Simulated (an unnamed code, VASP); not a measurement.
**Zr2CO2 (Zr2CO2 MXene, 1 layer): VASP beside the unnamed code**

One calculation is typed for both programs; each brings its own data sets. How far apart do they land? Of the first pair: The structure shown is the start of the unnamed-code relaxation below; VASP solves that cell, so the two are compared at the walk's first step.

Calculated with the unnamed code; plane waves, with VASP 6.6.1 beside it; PBE.

### Step 1. Set-up

The cell holds 5 atoms: 2 O, 2 Zr and 1 C. Cell: a = 3.289 Å, b = 3.289 Å, c = 19.953 Å, α = 90.0°, β = 90.0°, γ = 120.0°. Vacuum lies along c.

### Step 2. The unnamed code: relaxation, PBE

The unnamed code runs on its default PAW (the set named soft_2) files.

The two programs are compared at the cell with which this relaxation starts, whose forces are those of its first step.

File input.yaml:

```yaml
crystal:
  lattice:
    - [3.289, 0.0, 0.0]
    - [-1.6445, 2.848357553, 0.0]
    - [0.0, 0.0, 19.9529467956]
  atoms:
    - { symbol: O, position: [0.3333333333, 0.6666666667, 0.3758843281] }
    - { symbol: Zr, position: [0.6666666667, 0.3333333333, 0.4349593929] }
    - { symbol: C, position: [0.0, 0.0, 0.5] }
    - { symbol: Zr, position: [0.3333333333, 0.6666666667, 0.5650406071] }
    - { symbol: O, position: [0.6666666667, 0.3333333333, 0.6241156719] }
kpoints:
  mp_grid: { grid: [12, 12, 1] }
hamiltonian:
  xc: pbe
scf:
  occupations: { method: fermi_dirac, width: 0.05 }
  convergence: { dr2_threshold: 1.0e-08 }
efield:
  axis: 3
  dipole_correction: true
  ramp_position: 0.97
  ramp_width: 0.04
relax:
  f_tol: 0.01
  cell: { fix: [c, alpha, beta] }
output:
  write_potential: true
  write_density: true
  volumetric_format: npy
```

On the command line:

```bash
> dft run input.yaml --threads 2 --pin off --max-ram 4096MiB --backend cpu --events-out ev --progress --plain --runs-dir out
```

Numbers of over 12 decimals in the logs are rounded to 6 here.

Output:

```text
Warning: relax.cell: scf.convergence.dr2_threshold = 1e-8 eV is looser than the 5e-10 eV advised for a relaxation that steers and ends on the stress (1e-10 eV for each atom of the cell: 5). What an SCF threshold leaves in a stress goes as its square root, and in the free energy as the threshold itself, and one threshold admits the most on a small cell: [figures from the program's tests cut] Set scf.convergence.dr2_threshold to 5e-10 eV or tighter. The threshold is an SCF's pass mark: one that does not reach it within its budget of iterations ends unconverged, or closes short of it on a stop that the run arms, and scf.convergence.dr2_threshold's page says what that costs each kind of run
Engine: dft, x86_64-unknown-linux-gnu
Pseudopotentials: kind: paw
Pseudopotential: O, paw, valence charge 6, recommended cutoff 420 eV (normal), O.paw
Pseudopotential: Zr, paw, valence charge 12, recommended cutoff 420 eV (normal), Zr.paw
Pseudopotential: C, paw, valence charge 4, recommended cutoff 420 eV (normal), C.paw
Functional definition: PBE
  parameter kappa = 0.804
  parameter beta = 0.066725
  exchange = pbe_x(kappa = kappa, mu = beta*pi^2/3)
  correlation = pbe_c(beta = beta)
Crystal: 5 atoms, lattice volume = 186.924 Å³
Basis set: ecut = 420 eV, 3727 PW (Γ), exchange–correlation on 48×48×270 points (8 copies of the dense FFT grid, shifted against one another)
Bands: 25, of which v1, the nominal top of the filled ones, is band 20 counted from 1 (19 counted from 0)
Symmetry: 6 space group operations
k-points: 19 of 144 (time reversal used)
Non-local potential: O, projectors of the file, l = 0: 2, l = 1: 2, l = 2: 1
Non-local potential: Zr, projectors of the file, l = 0: 3, l = 1: 2, l = 2: 2, l = 3: 2
Non-local potential: C, projectors of the file, l = 0: 2, l = 1: 2, l = 2: 1
PAW form: soft (Blöchl's): semilocal exchange-correlation on the pseudo side does not see the compensation charge
PAW one-centre angular grid: O, 110 points (default); XC on 64 Gauss nodes
PAW one-centre angular grid: Zr, 590 points (default); XC on 64 Gauss nodes
PAW one-centre angular grid: C, 110 points (default); XC on 64 Gauss nodes
Initial density: superposition of atomic densities (neutral atoms: chi_scale 0, normalization atom), corrected by the library's trained network
Initial wavefunctions: pseudopotential atomic-orbital guess
Functional: x = pbe(κ = 0.804, μ = 0.219515), c = pbe(β = 0.066725)
SCF iter   1: F=—  HF=-9758.673638 eV  |F-HF|=—  |Δ(HF+E_count)|=         —  Δρ=3.01e-3  dr2=2.23e-2  ethr=1.77e-3  p=0.000 e·Å  D=1.48e-4 V/Å  ΔV_dip=-0.00 eV  dr2_dipole=2.95e-7  V_vac-E_F(+/−)=7.08/7.09 eV  ⟨swp⟩=7.7  Hψ=2457  notcnv=0
efield: sawtooth ramp at fractional position 0.9700 (set: `efield.ramp_position`, or a place that a band, a saddle search or an elastic batch's reference lends), width 0.0400; the density the first Hamiltonian is built on has a dipole p = 0.000 e·Å; the dipole correction subtracts the counter field D = 1.48e-4 V/Å, which shifts the + side's vacuum level by -0.00 eV against the − side's; the planar-averaged density in the ramp window peaks in size at 1.0e-5 e/Å³
preconditioner: auto → none  [insulator: Δε(μ)=0.760 eV  Ē_g=15.934 eV  σ=0.050 eV  W_gap=1.00  n_scr=12 (ndim 8)  ℏωp=16.3 eV  f_vac=0.624  D(μ)=0.00/eV (n_scr^D=0)  ε∞_Penn≈2.0]
SCF iter   2: F=—  HF=-9758.672255 eV  |F-HF|=—  |Δ(HF+E_count)|=   1.38e-3  Δρ=3.04e-3  dr2=2.65e-2  ethr=5.57e-5  p=-0.000 e·Å  D=-2.29e-4 V/Å  ΔV_dip=0.00 eV  dr2_dipole=7.41e-6  V_vac-E_F(+/−)=7.28/7.28 eV  ⟨swp⟩=2.7  Hψ=1067  notcnv=0  defer=10
SCF iter   3: F=—  HF=-9758.670584 eV  |F-HF|=—  |Δ(HF+E_count)|=   1.67e-3  Δρ=2.17e-3  dr2=1.58e-2  ethr=5.57e-5  p=0.001 e·Å  D=8.03e-4 V/Å  ΔV_dip=-0.02 eV  dr2_dipole=5.43e-5  V_vac-E_F(+/−)=7.21/7.23 eV  ⟨swp⟩=2.0  Hψ=775  notcnv=0  defer=10
SCF iter   4: F=—  HF=-9758.668966 eV  |F-HF|=—  |Δ(HF+E_count)|=   1.62e-3  Δρ=7.27e-4  dr2=1.27e-3  ethr=3.94e-5  p=-0.001 e·Å  D=-1.02e-3 V/Å  ΔV_dip=0.02 eV  dr2_dipole=1.05e-4  V_vac-E_F(+/−)=7.29/7.27 eV  ⟨swp⟩=2.0  Hψ=585  notcnv=0  defer=10
SCF iter   5: F=—  HF=-9758.669519 eV  |F-HF|=—  |Δ(HF+E_count)|=   5.53e-4  Δρ=7.22e-4  dr2=4.54e-3  ethr=3.16e-6  p=0.004 e·Å  D=3.95e-3 V/Å  ΔV_dip=-0.08 eV  dr2_dipole=1.43e-3  V_vac-E_F(+/−)=7.26/7.34 eV  ⟨swp⟩=2.8  Hψ=754  notcnv=0  defer=10
SCF iter   6: F=—  HF=-9758.669264 eV  |F-HF|=—  |Δ(HF+E_count)|=   2.56e-4  Δρ=1.73e-4  dr2=1.25e-4  ethr=3.16e-6  p=0.001 e·Å  D=5.15e-4 V/Å  ΔV_dip=-0.01 eV  dr2_dipole=2.51e-5  V_vac-E_F(+/−)=7.31/7.32 eV  ⟨swp⟩=2.1  Hψ=593  notcnv=0  defer=10
[...]
Initial wavefunctions: pseudopotential atomic-orbital guess (no wavefunctions were taken with the density)
iter 1 solved again at ethr=3.56e-7 eV; its pass at ethr=3.10e-3 eV (dr2=1.42e-4 eV) is discarded
SCF iter   1: F=—  HF=-9759.646992 eV  |F-HF|=—  |Δ(HF+E_count)|=         —  Δρ=6.45e-5  dr2=6.97e-7  ethr=3.56e-7  p=0.000 e·Å  D=2.73e-6 V/Å  ΔV_dip=-0.00 eV  dr2_dipole=4.18e-10  V_vac-E_F(+/−)=4.88/4.88 eV  ⟨swp⟩=3.9  Hψ=3795  notcnv=0
efield: sawtooth ramp at fractional position 0.9700 (set: `efield.ramp_position`, or a place that a band, a saddle search or an elastic batch's reference lends), width 0.0400; the density the first Hamiltonian is built on has a dipole p = 0.000 e·Å; the dipole correction subtracts the counter field D = 2.73e-6 V/Å, which shifts the + side's vacuum level by -0.00 eV against the − side's; the planar-averaged density in the ramp window peaks in size at 1.2e-6 e/Å³
SCF iter   2: F=—  HF=-9759.647137 eV  |F-HF|=—  |Δ(HF+E_count)|=   1.45e-4  Δρ=3.19e-5  dr2=3.64e-7  ethr=1.74e-9  p=-0.000 e·Å  D=-1.14e-5 V/Å  ΔV_dip=0.00 eV  dr2_dipole=7.16e-9  V_vac-E_F(+/−)=4.88/4.88 eV  ⟨swp⟩=3.1  Hψ=908  notcnv=0
SCF iter   3: F=—  HF=-9759.647216 eV  |F-HF|=—  |Δ(HF+E_count)|=   7.90e-5  Δρ=1.96e-5  dr2=8.78e-7  ethr=9.09e-10  p=0.000 e·Å  D=5.22e-5 V/Å  ΔV_dip=-0.00 eV  dr2_dipole=1.64e-7  V_vac-E_F(+/−)=4.88/4.88 eV  ⟨swp⟩=2.5  Hψ=772  notcnv=0  recentre
SCF iter   4: F=—  HF=-9759.647241 eV  |F-HF|=—  |Δ(HF+E_count)|=   2.47e-5  Δρ=1.05e-5  dr2=1.18e-6  ethr=9.09e-10  p=-0.000 e·Å  D=-7.58e-5 V/Å  ΔV_dip=0.00 eV  dr2_dipole=3.37e-7  V_vac-E_F(+/−)=4.88/4.88 eV  ⟨swp⟩=2.3  Hψ=748  notcnv=0
SCF iter   5: F=—  HF=-9759.647250 eV  |F-HF|=—  |Δ(HF+E_count)|=   8.41e-6  Δρ=2.87e-6  dr2=1.04e-8  ethr=9.09e-10  p=0.000 e·Å  D=2.91e-6 V/Å  ΔV_dip=-0.00 eV  dr2_dipole=1.09e-9  V_vac-E_F(+/−)=4.88/4.88 eV  ⟨swp⟩=2.2  Hψ=623  notcnv=0
SCF iter   6: F=-9759.647251 eV  HF=-9759.647251 eV  |F-HF|=7.77e-7  |Δ(HF+E_count)|=   1.00e-6  Δρ=1.38e-6  dr2=1.21e-9  ethr=2.50e-11  p=-0.000 e·Å  D=-1.48e-6 V/Å  ΔV_dip=0.00 eV  dr2_dipole=4.90e-11  V_vac-E_F(+/−)=4.88/4.88 eV  ⟨swp⟩=11.8  Hψ=3579  notcnv=0
SCF 7 converged in 6 iterations: F = -9759.647251 eV  dr2 = 1.21e-9
relax step   7: F+E_penalty+E_count = -9759.64725131 eV  Δ(F+E_penalty+E_count) = -2.109e-3 eV  max|allowed force component| = 2.801e-3 eV/Å  Δτ_max = 0.0000 Å  P = +0.026 GPa  Ω = 188.915 Å³  fix = [c, alpha, beta]  reactions: c +0.008 GPa  stress off target by 3.49e-2 GPa on what of the cell is left free  SCF on the basis re-selected at this cell (its energy is not comparable with the rows above)  (6 SCF iters)
basis re-selected at this cell: Δ(F+E_penalty+E_count) = -2.109e-3 eV, ΔP = +0.023 GPa vs the last step (what re-selecting the basis moved, of the pressure what is left beyond the Pulay correction that the steps carried, after the strain that the cell walked since its last selection, with what the two solves' SCF thresholds leave and, on support functions, any second-order correction that the steps lacked; it is no m [...]
WARN: The input density's exchange-correlation potential varies sharply where the density is thin. Do not read a vacuum level from v_tot or v_xc, or from such a field of the output density. On a cell that repeats whose density bears no net charge and no dipole along the vacuum's axis use v_es (v_loc + v_h of the components); under efield.dipole_correction with no amplitude use v_es + v_field, which holds any external [...]
SCF converged after 6 iterations
Free energy (F): -9759.647251 eV
Harris-Foulkes:  -9759.647251 eV  (|F-HF|=7.77e-7)
Internal energy: -9759.647248 eV  (E = F + TS)
E sigma→0 (E₀):  -9759.647250 eV
Entropy (-TS):   -0.000003 eV (-0.001 meV/atom)
Fermi energy:    1.198694 eV
Dipole field:    D = 0.000008 V/Å  (p = 0.000009 e·Å, saw-weighted, corrected)
Work function:   Φ+ = 4.8782 eV   Φ− = 4.8784 eV
Levels:          The Fermi level and band energies are counted from a zero that moves with the ramp; work functions are not
--- Per-component energies (eV) ---
  E_band       = -640.101753
  E_kinetic    = 1107.423870
  E_local      = -26799.336418  (includes V_loc(G=0)·N_el)
  E_nonlocal   = 275.482307
  E_hartree    = 12822.510051
  E_xc         = -522.154529
  E_vxc        = -633.784476  (∫ρ·V_xc dr)
  E_paw        = -6320.446370  (= ΣΔE_a)
  E_vpaw       = -234.915205  (= ΣTr[D̂ρ^β])
  E_aug_tail   = 0.004950  (compensation charges beyond the density's cutoff)
  E_efield     = 0.000000  (sawtooth field / dipole correction)
  E_vefield    = -0.000066  (∫n·V_field dr)
  E_ewald      = 9676.868892
  E_smearing   = -0.000003  (= −TS)
  E_closure    = 0.000000  (closes the sum)
  Σ components = -9759.647251   (vs F -9759.647251, Δ=0.00e0)
--- Forces (eV/Å), atoms counted from 1 ---
  atom   1  O      0.00000000     0.00000000    -0.00280299
  atom   2  Zr     0.00000000     0.00000000     0.00102830
  atom   3  C      0.00000000    -0.00000000    -0.00001782
  atom   4  Zr     0.00000000    -0.00000000    -0.00100555
  atom   5  O      0.00000000    -0.00000000     0.00279039
  max |Σ_I F_I| component: 7.68e-6 eV/Å
--- Stress (GPa, compression-positive) ---
        0.034882       0.000000       0.000000
        0.000000       0.034882      -0.000000
       -0.000000      -0.000000       0.008035
  P = ⅓ Tr σ = 0.0259 GPa (0.259 kbar)
--- Band table (eV; the first three rows and the last of 19) ---
  k-point 0: bands = [... 16 lower, -3.3959, -0.4378, 0.7418, 0.7418, 2.5755, 2.5755, 3.0062, 3.9781, ... 1 higher]
  k-point 1: bands = [... 16 lower, -3.2893, -0.3147, 0.2036, 0.4845, 2.5737, 2.8959, 3.1014, 4.0146, ... 1 higher]
  k-point 2: bands = [... 16 lower, -3.0627, -0.7809, -0.1541, 0.0541, 2.2644, 3.4226, 3.5337, 4.2568, ... 1 higher]
  k-point 18: bands = [... 16 lower, -2.8989, -1.5252, -1.4895, -1.4895, 2.8697, 3.7817, 3.7817, 4.5908, ... 1 higher]
--- Relaxed structure (6 steps of the walk, 6 accepted, 1 SCFs on fresh bases) ---
  F+E_penalty+E_count = -9759.64725131 eV   max|allowed force component| = 2.801e-3 eV/Å   (the final SCF, on the basis selected at the relaxed cell)
  cell:  # Å, volume = 188.9149 Å³
    - [3.306468, 6.464279141029766e-19, 0]
    - [-1.653234, 2.863485, 0]
    - [0, 0, 19.9529467956]
  atoms:
    - { symbol: O, position: [0.333333, 0.666667, 0.383867] }
    - { symbol: Zr, position: [0.666667, 0.333333, 0.429928] }
    - { symbol: C, position: [0, 0, 0.500000] }
    - { symbol: Zr, position: [0.333333, 0.666667, 0.570072] }
    - { symbol: O, position: [0.666667, 0.333333, 0.616133] }
```

Elapsed: 15 s, on 2 threads of AMD EPYC 9R45 (Zen 5), shared host; peak memory 0.51 GiB.

### Step 3. VASP: single point, PBE, start cell, pair 1

The same cell, functional, mesh and smearing now go to VASP, with its own data sets.

Lines of VASP's logs that name or quote its potential files are left out.

File INCAR:

```
SYSTEM = Zr2CO2
PREC = Accurate
ENCUT = 520
EDIFF = 1E-06
NELM = 120
ISMEAR = -1
SIGMA = 0.05
LREAL = .FALSE.
ALGO = Normal
GGA = PE
NBANDS = 26
LASPH = .TRUE.
LORBIT = 11
LWAVE = .FALSE.
LCHARG = .FALSE.
ISIF = 2
LDIPOL = .TRUE.
IDIPOL = 3
DIPOL = 0.5 0.5 0.5
LVHAR = .TRUE.
GGA_COMPAT = .FALSE.
EFERMI = MIDGAP
NELMDL = -8
KPAR = 2
```

File POSCAR:

```
Zr2CO2
1.0
    3.2890000000      0.0000000000      0.0000000000
   -1.6445000000      2.8483580000      0.0000000000
    0.0000000000      0.0000000000     19.9529470000
O Zr C
2 2 1
Direct
    0.3333333333      0.6666666667      0.3758843243
    0.6666666667      0.3333333333      0.6241156757
    0.6666666667      0.3333333333      0.4349594072
    0.3333333333      0.6666666667      0.5650405928
    0.0000000000      0.0000000000      0.5000000000
```

File KPOINTS:

```
Automatic mesh
0
Gamma
12 12 1
0 0 0
```

Potentials, in the order of the species: O, Zr_sv and C (PBE family, release 64).

On the command line:

```bash
> mpirun -np 2 vasp_std
```

Output:

```text
[banner, memory and clock lines left out]
running    2 mpi-ranks, on    1 nodes
 distrk:  each k-point on    1 cores,    2 groups
 distr:  one band on    1 cores,    1 groups

 POSCAR found type information on POSCAR O ZrC
 POSCAR found :  3 types and       5 ions
 LDA part: xc-table for (Slater+PW92), standard interpolation
 POSCAR, INCAR and KPOINTS ok, starting setup
 FFT: planning ... GRIDC
 FFT: planning ... GRID_SOFT
 FFT: planning ... GRID
 WAVECAR not read
 entering main loop
       N       E                     dE             d eps       ncg     rms          rms(c)
DAV:   1     0.411703616790E+03    0.41170E+03   -0.20306E+04  1100   0.134E+03
DAV:   2    -0.113513338980E+02   -0.42305E+03   -0.41631E+03  1246   0.380E+02
DAV:   3    -0.530339973361E+02   -0.41683E+02   -0.41193E+02  1450   0.108E+02
DAV:   4    -0.557840139922E+02   -0.27500E+01   -0.27457E+01  1630   0.250E+01
DAV:   5    -0.559052437634E+02   -0.12123E+00   -0.12122E+00  1472   0.341E+00
DAV:   6    -0.559071247466E+02   -0.18810E-02   -0.18809E-02  1472   0.573E-01
DAV:   7    -0.559072009977E+02   -0.76251E-04   -0.76251E-04  1496   0.832E-02
DAV:   8    -0.559072024582E+02   -0.14605E-05   -0.14605E-05  1432   0.152E-02    0.301E+01
DAV:   9    -0.470107278468E+02    0.88965E+01   -0.69304E+01  1148   0.415E+01    0.135E+01
DAV:  10    -0.466612971213E+02    0.34943E+00   -0.12242E+01  1282   0.178E+01    0.789E+00
DAV:  11    -0.464065978224E+02    0.25470E+00   -0.22869E+00  1256   0.941E+00    0.226E+00
DAV:  12    -0.463865264451E+02    0.20071E-01   -0.28806E-01  1314   0.320E+00    0.653E-01
DAV:  13    -0.463885615625E+02   -0.20351E-02   -0.62299E-02  1350   0.141E+00    0.378E-01
DAV:  14    -0.463860322487E+02    0.25293E-02   -0.10644E-02  1462   0.555E-01    0.119E-01
[...]
DAV:  18    -0.463860927232E+02   -0.12285E-03   -0.35737E-05  1236   0.395E-02    0.126E-02
DAV:  19    -0.463861614582E+02   -0.68735E-04   -0.17545E-05   994   0.205E-02    0.643E-03
DAV:  20    -0.463861999167E+02   -0.38458E-04   -0.10025E-05  1060   0.157E-02    0.389E-03
DAV:  21    -0.463862417038E+02   -0.41787E-04   -0.23223E-06   938   0.713E-03    0.231E-03
DAV:  22    -0.463862851395E+02   -0.43436E-04   -0.23503E-06   946   0.528E-03    0.157E-03
DAV:  23    -0.463863015534E+02   -0.16414E-04   -0.89946E-07   776   0.382E-03    0.895E-04
DAV:  24    -0.463863105104E+02   -0.89571E-05   -0.46821E-07   774   0.228E-03    0.367E-04
DAV:  25    -0.463863109675E+02   -0.45708E-06   -0.48976E-08   566   0.973E-04
   1 F= -.46386311E+02 E0= -.46386297E+02  d E =-.279409E-04
```

(Part 1 of 2 ends here.)

[Lines on the potential files, build, host, timing and source positions are cut from VASP's logs without a mark.]

[Logs are printed without paths, hosts, clocks, repeated set-up lines and the standing remarks that a program may print on its own settings, such as how far it seeks lower states.]

[Hosts, paths, dates, database ids (printed as entryN), source tags and the programs' standing remarks are cut or masked in the printed files.]

[VASP runs that did not converge can be left out without a line of their own.]
